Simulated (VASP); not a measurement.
Computed with PBE GGA, VASP's PBE PAW potentials (set 64) (plane waves; VASP).

Input for VASP

File POSCAR:
```
CdSe
1
    0.0000000000     3.0956650803     3.0956650803
    3.0956650803    -0.0000000000     3.0956650803
    3.0956650803     3.0956650803     0.0000000000
Cd Se
1 1
Direct
  1.0000000000   1.0000000000   1.0000000000
  0.2500000000   0.2500000000   0.2500000000
```

INCAR:
```
SYSTEM=CdSe
PREC=Accurate; ENCUT=480; LREAL=.False.
LASPH=.True.
EDIFF=1E-7; NELM=100; ALGO=Normal
LMAXMIX=4
ISMEAR=0; SIGMA=0.05
GGA=PE
IBRION=2; NSW=40; ISIF=3
EDIFFG=-0.01; PSTRESS=300
LWAVE=.False.; LCHARG=.False.
```

### KPOINTS
```
Automatic mesh
0
Gamma
8 8 8
0 0 0
```

POTCAR, in this order: Cd Se (PBE.64 set). Program: vasp_std.

The resulting files:

### OUTCAR
```
 ion  position               nearest neighbor table
   1  0.000  0.000  0.000-   2 2.68   2 2.68   2 2.68   2 2.68
   2  0.250  0.250  0.250-   1 2.68   1 2.68   1 2.68   1 2.68
  LATTYP: Found a face centered cubic cell.
 ALAT       =     6.1913301606
 Subroutine PRICEL returns:
 Original cell was already a primitive cell.
 Subroutine GETGRP returns: Found 24 space group operations
The static configuration has the point symmetry T_d .
The dynamic configuration has the point symmetry T_d .
 Subroutine INISYM returns: Found 24 space group operations
 Subroutine IBZKPT returns following result:
 Found     29 irreducible k-points:

 Following reciprocal coordinates:
            Coordinates               Weight
  0.000000  0.000000  0.000000      1.000000
  0.125000  0.000000  0.000000      8.000000
  0.250000  0.000000  0.000000      8.000000
  0.375000  0.000000  0.000000      8.000000
  0.500000  0.000000  0.000000      4.000000
  0.125000  0.125000  0.000000      6.000000
  0.250000  0.125000  0.000000     24.000000
  0.375000  0.125000  0.000000     24.000000
  0.500000  0.125000  0.000000     24.000000
 -0.375000  0.125000  0.000000     24.000000
 -0.250000  0.125000  0.000000     24.000000
 -0.125000  0.125000  0.000000     12.000000
  0.250000  0.250000  0.000000      6.000000
  0.375000  0.250000  0.000000     24.000000
  0.500000  0.250000  0.000000     24.000000
 -0.375000  0.250000  0.000000     24.000000
 -0.250000  0.250000  0.000000     12.000000
  0.375000  0.375000  0.000000      6.000000
  0.500000  0.375000  0.000000     24.000000
 -0.375000  0.375000  0.000000     12.000000
  0.500000  0.500000  0.000000      3.000000
  0.375000  0.250000  0.125000     24.000000
  0.500000  0.250000  0.125000     48.000000
 -0.375000  0.250000  0.125000     24.000000
...
```

### OSZICAR
```
...
       N       E                     dE             d eps       ncg     rms          rms(c)
DAV:   1    -0.451225903459E+01    0.77159E-01   -0.29095E+00   844   0.252E+01    0.264E+00
DAV:   2    -0.437602200209E+01    0.13624E+00   -0.34306E-01   834   0.112E+01    0.109E+00
DAV:   3    -0.436303671511E+01    0.12985E-01   -0.33027E-02   824   0.226E+00    0.899E-01
DAV:   4    -0.436153743380E+01    0.14993E-02   -0.43359E-03   769   0.740E-01    0.109E-01
DAV:   5    -0.436146251681E+01    0.74917E-04   -0.63703E-04   839   0.470E-01    0.109E-01
DAV:   6    -0.436147565150E+01   -0.13135E-04   -0.11884E-04   809   0.142E-01    0.166E-02
DAV:   7    -0.436147443607E+01    0.12154E-05   -0.26100E-06   877   0.227E-02    0.119E-02
DAV:   8    -0.436147550686E+01   -0.10708E-05   -0.12114E-06   819   0.955E-03    0.120E-03
DAV:   9    -0.436147551682E+01   -0.99546E-08   -0.16671E-08   507   0.155E-03
   5 F= 0.37738549E+01 E0= 0.37738549E+01  d E =-.183698E+01
       N       E                     dE             d eps       ncg     rms          rms(c)
DAV:   1    -0.442150103573E+01   -0.60026E-01   -0.14081E-01   834   0.563E+00    0.610E-01
DAV:   2    -0.441513209537E+01    0.63689E-02   -0.15419E-02   819   0.234E+00    0.266E-01
DAV:   3    -0.441445541234E+01    0.67668E-03   -0.15864E-03   824   0.526E-01    0.222E-01
DAV:   4    -0.441435391684E+01    0.10150E-03   -0.20421E-04   769   0.152E-01    0.265E-02
DAV:   5    -0.441434782888E+01    0.60880E-05   -0.37487E-05   889   0.114E-01    0.173E-02
DAV:   6    -0.441434699665E+01    0.83223E-06   -0.67105E-06   804   0.368E-02    0.401E-03
DAV:   7    -0.441434708297E+01   -0.86315E-07   -0.20833E-07   790   0.320E-03
   6 F= 0.37745268E+01 E0= 0.37745268E+01  d E =-.183630E+01
       N       E                     dE             d eps       ncg     rms          rms(c)
DAV:   1    -0.441152187827E+01    0.28251E-02   -0.41213E-04   834   0.303E-01    0.330E-02
DAV:   2    -0.441150209822E+01    0.19780E-04   -0.46545E-05   834   0.129E-01    0.142E-02
DAV:   3    -0.441150050410E+01    0.15941E-05   -0.47491E-06   804   0.285E-02    0.118E-02
DAV:   4    -0.441150100897E+01   -0.50487E-06   -0.61398E-07   774   0.844E-03    0.140E-03
DAV:   5    -0.441150107505E+01   -0.66081E-07   -0.10477E-07   377   0.621E-03
   7 F= 0.37744408E+01 E0= 0.37744408E+01  d E =-.860531E-04
       N       E                     dE             d eps       ncg     rms          rms(c)
DAV:   1    -0.440312388688E+01    0.83771E-02   -0.37905E-03   834   0.921E-01    0.988E-02
DAV:   2    -0.440294960928E+01    0.17428E-03   -0.41939E-04   824   0.386E-01    0.426E-02
DAV:   3    -0.440293296751E+01    0.16642E-04   -0.42762E-05   829   0.855E-02    0.354E-02
DAV:   4    -0.440293297527E+01   -0.77537E-08   -0.55504E-06   764   0.254E-02    0.417E-03
DAV:   5    -0.440293309494E+01   -0.11967E-06   -0.99946E-07   829   0.187E-02    0.310E-03
DAV:   6    -0.440293324388E+01   -0.14894E-06   -0.17568E-07   417   0.611E-03    0.599E-04
DAV:   7    -0.440293321980E+01    0.24074E-07   -0.89607E-09   382   0.949E-04
   8 F= 0.37742166E+01 E0= 0.37742166E+01  d E =-.310181E-03
       N       E                     dE             d eps       ncg     rms          rms(c)
DAV:   1    -0.440278999180E+01    0.14325E-03   -0.11545E-06   774   0.161E-02    0.168E-03
DAV:   2    -0.440278990896E+01    0.82835E-07   -0.11776E-07   382   0.654E-03
   9 F= 0.37742134E+01 E0= 0.37742134E+01  d E =-.326777E-05
       N       E                     dE             d eps       ncg     rms          rms(c)
DAV:   1    -0.440236042766E+01    0.42956E-03   -0.88638E-06   844   0.448E-02    0.474E-03
DAV:   2    -0.440235990511E+01    0.52255E-06   -0.10428E-06   754   0.192E-02    0.242E-03
DAV:   3    -0.440235992638E+01   -0.21262E-07   -0.10896E-07   377   0.434E-03
  10 F= 0.37742036E+01 E0= 0.37742036E+01  d E =-.130105E-04
       N       E                     dE             d eps       ncg     rms          rms(c)
DAV:   1    -0.440150170049E+01    0.85820E-03   -0.38019E-05   819   0.933E-02    0.997E-03
DAV:   2    -0.440149974563E+01    0.19549E-05   -0.42826E-06   839   0.392E-02    0.428E-03
DAV:   3    -0.440149968520E+01    0.60427E-07   -0.43259E-07   629   0.873E-03
  11 F= 0.37741845E+01 E0= 0.37741845E+01  d E =-.321727E-04
       N       E                     dE             d eps       ncg     rms          rms(c)
DAV:   1    -0.439978578501E+01    0.17140E-02   -0.15190E-04   824   0.186E-01    0.198E-02
DAV:   2    -0.439977834667E+01    0.74383E-05   -0.17099E-05   839   0.783E-02    0.869E-03
DAV:   3    -0.439977786824E+01    0.47843E-06   -0.17428E-06   809   0.174E-02    0.726E-03
DAV:   4    -0.439977824778E+01   -0.37954E-06   -0.23533E-07   751   0.530E-03    0.838E-04
DAV:   5    -0.439977828713E+01   -0.39347E-07   -0.40966E-08   377   0.388E-03
  12 F= 0.37741473E+01 E0= 0.37741473E+01  d E =-.693923E-04
       N       E                     dE             d eps       ncg     rms          rms(c)
DAV:   1    -0.439635973356E+01    0.34185E-02   -0.60868E-04   834   0.369E-01    0.396E-02
DAV:   2    -0.439633135686E+01    0.28377E-04   -0.67102E-05   824   0.155E-01    0.171E-02
DAV:   3    -0.439632896251E+01    0.23944E-05   -0.68506E-06   824   0.343E-02    0.142E-02
DAV:   4    -0.439632950813E+01   -0.54562E-06   -0.88997E-07   764   0.102E-02    0.168E-03
DAV:   5    -0.439632958413E+01   -0.75993E-07   -0.15411E-07   430   0.751E-03
  13 F= 0.37740795E+01 E0= 0.37740795E+01  d E =-.137168E-03
       N       E                     dE             d eps       ncg     rms          rms(c)
DAV:   1    -0.438953270276E+01    0.67968E-02   -0.24349E-03   834   0.739E-01    0.791E-02
DAV:   2    -0.438942060752E+01    0.11210E-03   -0.26872E-04   824   0.310E-01    0.342E-02
DAV:   3    -0.438941010952E+01    0.10498E-04   -0.27425E-05   829   0.685E-02    0.284E-02
DAV:   4    -0.438941047805E+01   -0.36854E-06   -0.35738E-06   764   0.204E-02    0.335E-03
DAV:   5    -0.438941059199E+01   -0.11394E-06   -0.64322E-07   784   0.150E-02    0.249E-03
DAV:   6    -0.438941071108E+01   -0.11909E-06   -0.11420E-07   392   0.492E-03    0.482E-04
DAV:   7    -0.438941069157E+01    0.19513E-07   -0.57744E-09   382   0.766E-04
  14 F= 0.37739684E+01 E0= 0.37739684E+01  d E =-.248207E-03
       N       E                     dE             d eps       ncg     rms          rms(c)
DAV:   1    -0.437597735522E+01    0.13433E-01   -0.97045E-03   834   0.147E+00    0.158E-01
DAV:   2    -0.437553128013E+01    0.44608E-03   -0.10795E-03   824   0.622E-01    0.685E-02
DAV:   3    -0.437548753889E+01    0.43741E-04   -0.10952E-04   829   0.137E-01    0.569E-02
DAV:   4    -0.437548535606E+01    0.21828E-05   -0.14329E-05   764   0.409E-02    0.664E-03
DAV:   5    -0.437548542551E+01   -0.69452E-07   -0.25718E-06   859   0.301E-02    0.502E-03
DAV:   6    -0.437548566870E+01   -0.24318E-06   -0.46395E-07   764   0.975E-03    0.103E-03
DAV:   7    -0.437548564872E+01    0.19979E-07   -0.12603E-08   392   0.824E-04
  15 F= 0.37738457E+01 E0= 0.37738457E+01  d E =-.370927E-03
       N       E                     dE             d eps       ncg     rms          rms(c)
DAV:   1    -0.436996941856E+01    0.55163E-02   -0.15504E-03   834   0.590E-01    0.632E-02
DAV:   2    -0.436989759131E+01    0.71827E-04   -0.17192E-04   824   0.248E-01    0.275E-02
DAV:   3    -0.436989105128E+01    0.65400E-05   -0.17453E-05   829   0.548E-02    0.228E-02
DAV:   4    -0.436989157501E+01   -0.52373E-06   -0.22836E-06   769   0.163E-02    0.266E-03
DAV:   5    -0.436989167596E+01   -0.10096E-06   -0.40954E-07   689   0.120E-02    0.199E-03
DAV:   6    -0.436989177182E+01   -0.95853E-07   -0.76062E-08   387   0.396E-03
  16 F= 0.37738336E+01 E0= 0.37738336E+01  d E =-.383056E-03
```

### OUTCAR
```
------------------------ aborting loop because EDIFF is reached ----------------------------------------
  FORCE on cell =-STRESS in cart. coord.  units (eV):
  Direction    XX          YY          ZZ          XY          YZ          ZX
  --------------------------------------------------------------------------------------
  Total        8.1428654      8.1428654      8.1428654      0.0000000      0.0000000      0.0000000
  in kB      299.9683209    299.9683209    299.9683209      0.0000000      0.0000000      0.0000000
  external PRESSURE =      -0.0316791 kB  Pullay stress =     300.0000000 kB
  volume of cell :       43.49
      direct lattice vectors                 reciprocal lattice vectors
    -0.000000000  2.791220528  2.791220528    -0.179133105  0.179133105  0.179133105
     2.791220528  0.000000000  2.791220528     0.179133105 -0.179133105  0.179133105
     2.791220528  2.791220528 -0.000000000     0.179133105  0.179133105 -0.179133105
  FREE ENERGIE OF THE ION-ELECTRON SYSTEM (eV)
  ---------------------------------------------------
  free  energy   TOTEN  =        -4.3698917718 eV

  energy  without entropy=       -4.3698917718  energy(sigma->0) =       -4.36989177
  enthalpy is  TOTEN    =         3.7738335904 eV   P V=        8.1437253622

 reached required accuracy - stopping structural energy minimisation
```
(Selected blocks of OUTCAR.)

CONTCAR:
```
CdSe
   1.00000000000000
    -0.0000000000000000    2.7912205275125705    2.7912205275125705
     2.7912205275125705    0.0000000000000000    2.7912205275125705
     2.7912205275125705    2.7912205275125705   -0.0000000000000000
  Cd              Se
     1     1
Direct
     0.0000000000000000    1.0000000000000000    0.0000000000000000
     0.2500000000000000    0.2500000000000000    0.2500000000000000
```

OUTCAR:
```
 val. band max:        3.4036767637   @ k =   0.0000   0.0000   0.0000

 cond. band min:       4.5148163210   @ k =   0.0000   0.0000   0.0000


 Fermi energy:         3.6108244735

 k-point     1 :       0.0000    0.0000    0.0000
  band No.  band energies     occupation
      1     -11.0416      2.00000
      2      -5.8415      2.00000
      3      -5.8415      2.00000
      4      -5.8415      2.00000
      5      -5.1122      2.00000
      6      -5.1122      2.00000
      7       3.4037      2.00000
      8       3.4037      2.00000
      9       3.4037      2.00000
     10       4.5148      0.00000
     11       9.1845      0.00000
     12       9.1845      0.00000
     13       9.1845      0.00000

 k-point     2 :       0.1250    0.0000    0.0000
  band No.  band energies     occupation
      1     -10.9490      2.00000
      2      -5.8090      2.00000
      3      -5.8090      2.00000
      4      -5.7878      2.00000
      5      -5.1152      2.00000
      6      -5.1152      2.00000
      7       1.9712      2.00000
      8       3.1947      2.00000
      9       3.1947      2.00000
     10       5.5063      0.00000
     11       9.1112      0.00000
     12       9.4723      0.00000
     13       9.4723      0.00000

 k-point     3 :       0.2500    0.0000    0.0000
  band No.  band energies     occupation
      1     -10.7212      2.00000
      2      -5.7382      2.00000
      3      -5.7382      2.00000
      4      -5.5650      2.00000
      5      -5.1104      2.00000
      6      -5.1104      2.00000
      7      -0.0217      2.00000
      8       2.7470      2.00000
      9       2.7470      2.00000
     10       6.0835      0.00000
     11       9.7239      0.00000
     12       9.8716      0.00000
     13       9.8716      0.00000

 k-point     4 :       0.3750    0.0000    0.0000
  band No.  band energies     occupation
      1     -10.4897      2.00000
      2      -5.6834      2.00000
      3      -5.6834      2.00000
...
```

Energy and stress use the plane-wave basis of the starting cell.

The compound is CdSe in the zinc blende structure, whereas wurtzite is the usual form. This run relaxes it under an external pressure of 30 GPa, where zinc blende is hypothetical: real CdSe turns to rock salt at far lower pressure. Symmetry was kept, so distortions that lower it aren't found.
